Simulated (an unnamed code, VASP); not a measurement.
One calculation of RbSeN, two programs

```
CELL_PARAMETERS angstrom
4.44341 0.00000 0.00000
0.00000 4.44341 0.00000
0.00000 0.00000 7.28683
ATOMIC_POSITIONS crystal
N 0.00000 0.00000 0.00000
N 0.50000 0.50000 0.00000
Se 0.00000 0.50000 0.17980
Se 0.50000 0.00000 0.82020
Rb 0.00000 0.50000 0.65760
Rb 0.50000 0.00000 0.34240
```

The cell was built by a generator and needn't be a form met in nature.

Alike in both runs: task single point; functional PBE; k mesh 4 × 4 × 3; no spin polarisation.

```csv
,VASP,unnamed code
version,VASP 6.6.1,unnamed code
potentials or method,"VASP PAW PBE potentials, release 64 (N, Se, Rb_sv)",PAW plane waves
plane-wave cutoff (eV),520,420
occupations,"fermi-dirac, width 0.1 eV",fermi-dirac
valence electrons in the cell,40,60
```

The unnamed code gave:

```
gap on the k mesh at the Fermi level (eV)       : none
pressure (GPa)                                  : -2.4
largest component of the traceless stress (GPa) : 6.32
rms of the force components (eV/Å)              : 1.012
```

Which values does VASP return?

gap on the k mesh at the Fermi level (eV): none; pressure (GPa): -2.3; largest component of the traceless stress (GPa): 6.32; rms of the force components (eV/Å): 1.012.

Atom by atom the forces differ by 0.001 eV/Å (rms over components). A gap of «none» marks a metal or a gap that the smearing closes. The two sets of potentials don't hold the same shells in valence.

Caveats: forces of over 1 eV/Å show positions far from the minimum, so gaps and moduli don't describe the material at rest.
